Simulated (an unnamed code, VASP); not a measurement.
# Cross-check of Al50SO74 (partly crystallised Al2O3) between VASP and the unnamed code, part 2 of 2

Wanted: the spread between two codes on one cell, functional and k mesh. Of the first pair: The structure shown is the start of the unnamed-code relaxation below; VASP solves that cell, so the two are compared at the walk's first step.

VASP 6.6.1 and the unnamed code.

So far. Step 3 (VASP: single point, PBE, start cell, pair 1): The run ends at a pressure of -2.41 GPa, with forces up to 14 eV/Å.

### 6. VASP: single point, PBE, relaxed atoms in a fixed cell, pair 2

Level of this step: PBE, zero-moment start; plane waves and PAW (Al, O, S) (VASP).

The same cell, functional, mesh and smearing now go to VASP, with its own data sets.

Contents of INCAR:

```
SYSTEM = Al50SO74
PREC = Accurate
ENCUT = 520
EDIFF = 1E-06
NELM = 200
ISMEAR = -1
SIGMA = 0.025
LREAL = Auto
ALGO = Normal
GGA = PE
NBANDS = 400
ISPIN = 2
MAGMOM = -0 -0 -0 0 0 -0 0 -0 0 0 0 0 0 -0 0 0 0 -0 0 0 -0 -0 -0 0 0 0 -0 -0 0 -0 0 -0 0 -0 0 0 -0 -0 0 -0 -0 -0 -0 -0 0 -0 0 0 0 -0 -0 0 -0 -0 0 0 -0 0 -0 0 -0 0 0 0 -0 -0 -0 -0 0 0 0 0 0 0 0 -0 -0 0 -0 0 -0 0 -0 0 -0 0 -0 0 0 0 -0 0 -0 -0 0 -0 0 0 -0 0 -0 -0 -0 0 -0 0 -0 -0 0 0 -0 0 -0 -0 0 -0 -0 0 -0 0 -0 -0 0 -0 0
LORBIT = 11
LWAVE = .FALSE.
LCHARG = .FALSE.
ISIF = 2
LASPH = .TRUE.
GGA_COMPAT = .FALSE.
NCORE = 4
```

Contents of POSCAR:

```
Al50SO74
1.0
   11.1542000000      0.0000000000      0.0000000000
    0.0000000000     11.1542000000      0.0000000000
    0.0000000000      0.0000000000     11.1542000000
Al O S
50 74 1
Direct
    0.8969600000      0.1080000000      0.5682800000
    0.8925600000      0.9410100000      0.7622200000
[... 2 atom lines left out ...]
    0.8021900000      0.2160200000      0.8395700000
    0.1741600000      0.4528500000      0.0938900000
[... 3 atom lines left out ...]
    0.1400700000      0.9277200000      0.8884700000
    0.2064800000      0.3907200000      0.7974600000
    0.2751200000      0.1006300000      0.4975800000
[... 1 atom line left out ...]
    0.4325800000      0.3633200000      0.9560800000
    0.3785500000      0.1240300000      0.2293200000
[... 11 atom lines left out ...]
    0.9639200000      0.2883500000      0.1503000000
[... 2 atom lines left out ...]
    0.1336300000      0.1436200000      0.7007200000
[... 1 atom line left out ...]
    0.8501900000      0.0339100000      0.0361700000
    0.2341000000      0.2062500000      0.9945100000
[... 2 atom lines left out ...]
    0.3552200000      0.9514700000      0.0480500000
    0.9802800000      0.3742400000      0.6325500000
    0.0925600000      0.0447100000      0.1841000000
[... 1 atom line left out ...]
    0.9365100000      0.7629700000      0.9694000000
[... 2 atom lines left out ...]
    0.0892100000      0.9236200000      0.5645700000
[... 2 atom lines left out ...]
    0.1697000000      0.7726200000      0.1023000000
    0.3868200000      0.0051300000      0.7582100000
[... 6 atom lines left out ...]
    0.8903100000      0.7458200000      0.7876800000
[... 6 atom lines left out ...]
    0.1711700000      0.5018300000      0.9045700000
    0.3052200000      0.2947400000      0.8793100000
[... 1 atom line left out ...]
    0.5066600000      0.1045500000      0.8007000000
[... 2 atom lines left out ...]
    0.3049200000      0.9518600000      0.8831000000
[... 1 atom line left out ...]
    0.8834500000      0.9406400000      0.5941200000
[... 3 atom lines left out ...]
    0.9279100000      0.9290100000      0.9322600000
    0.0662200000      0.0890700000      0.5642900000
[... 4 atom lines left out ...]
    0.2054900000      0.1247200000      0.2683900000
    0.9974400000      0.4438000000      0.1339200000
[... 1 atom line left out ...]
    0.0001400000      0.9591600000      0.2788200000
[... 3 atom lines left out ...]
    0.9653200000      0.1242000000      0.1117200000
    0.7397500000      0.1099500000      0.9479900000
[... 5 atom lines left out ...]
    0.2844500000      0.0913200000      0.6641000000
[... 4 atom lines left out ...]
    0.5255700000      0.9782300000      0.0296200000
    0.8717600000      0.3282200000      0.9287000000
[... 1 atom line left out ...]
    0.3387700000      0.1168400000      0.0678100000
[... 1 atom line left out ...]
    0.1149400000      0.7667000000      0.9309600000
    0.1450900000      0.2915700000      0.0908600000
[... 2 atom lines left out ...]
    0.1023600000      0.3043100000      0.7081800000
[... 2 atom lines left out ...]
    0.1650600000      0.9407900000      0.0769300000
    0.8799700000      0.1101500000      0.7364000000
[... 8 atom lines left out ...]
    0.3380700000      0.7868400000      0.0702400000
[... 3 atom lines left out ...]
    0.0767500000      0.9171400000      0.7308700000
    0.0876900000      0.1242800000      0.8911300000
```

Contents of KPOINTS:

```
Automatic mesh
0
Gamma
1 1 1
0 0 0
```

The projector-augmented-wave data sets are Al, O and S (PBE family, release 64).

Started as:

```bash
$ mpirun -np 16 vasp_gam
```

The program printed:

```text
[... set-up lines as in an earlier step ...]
 entering main loop
       N       E                     dE             d eps       ncg     rms          rms(c)
DAV:   1     0.493229953253E+04    0.49323E+04   -0.35024E+05  1632   0.148E+03
DAV:   2    -0.601070320006E+03   -0.55334E+04   -0.53261E+04  1952   0.351E+02
DAV:   3    -0.103288406354E+04   -0.43181E+03   -0.42841E+03  1904   0.101E+02
DAV:   4    -0.104059590305E+04   -0.77118E+01   -0.76813E+01  1912   0.150E+01
[...]
DAV:  18    -0.916904802150E+03    0.16086E-05   -0.13900E-05  1816   0.111E-02    0.631E-03
DAV:  19    -0.916904802863E+03   -0.71308E-06   -0.10439E-05  1872   0.742E-03    0.476E-03
DAV:  20    -0.916904802537E+03    0.32599E-06   -0.13886E-06  1192   0.327E-03
   1 F= -.91690480E+03 E0= -.91690480E+03  d E =-.250863E-10  mag=    -0.0000
```

OUTCAR, selected parts (step 6):

```text
 magnetization (x)
# of ion       s       p       d       tot
------------------------------------------
    1       -0.000  -0.000   0.000  -0.000
    2       -0.000  -0.000   0.000  -0.000
    3        0.000   0.000   0.000   0.000
    4        0.000   0.000   0.000   0.000
    5        0.000   0.000   0.000   0.000
    6        0.000   0.000   0.000   0.000
    7       -0.000  -0.000   0.000  -0.000
    8       -0.000   0.000   0.000  -0.000
    9        0.000  -0.000   0.000  -0.000
   10        0.000   0.000   0.000   0.000
   11       -0.000   0.000   0.000  -0.000
   12       -0.000   0.000   0.000   0.000
   13        0.000   0.000   0.000   0.000
[...]
--------------------------------------------------
tot          0.000  -0.000   0.000  -0.000

[... 1 part as in an earlier step ...]

[... 1 further part left out ...]
[key lines of the parts left out:]
E-fermi :   4.6846
```

The run ends at a pressure of -4.03 GPa, with forces up to 0.041 eV/Å.

### 7. Comparison

The two programs side by side:

| quantity | unnamed code | VASP | difference |
| --- | --- | --- | --- |
| gap on the k mesh (eV) | 3.492 | 3.487 | +0.005 |

The largest component of a force difference here is 38 meV/Å. A gap on the mesh is an upper bound, since the band edges may lie between its points.

### 8. Outcome

```json
{
 "r.m.s. force difference (single point, PBE, start cell, pair 1)": "1.1 % of the r.m.s. force",
 "difference in gap on the k mesh (single point, PBE, relaxed atoms in a fixed cell, pair 2)": "0.0054 eV",
 "r.m.s. force difference (single point, PBE, relaxed atoms in a fixed cell, pair 2)": "9.5 meV/Å"
}
```

The r.m.s. force difference is 9.5 meV/Å (single point, PBE, relaxed atoms in a fixed cell, pair 2), within the 12 meV/Å picked in this series as the mark of a large difference. Such differences can come from data sets, numerical settings and the points named under the comparisons, not from the functional's error against experiment.

[Lines on the potential files, build, host, timing and source positions are cut from VASP's logs without a mark.]

[Logs are printed without paths, hosts, clocks, repeated set-up lines and the standing remarks that a program may print on its own settings, such as how far it seeks lower states.]

[Hosts, paths, dates, database ids (printed as entryN), source tags and the programs' standing remarks are cut or masked in the printed files.]

[VASP runs that did not converge can be left out without a line of their own.]
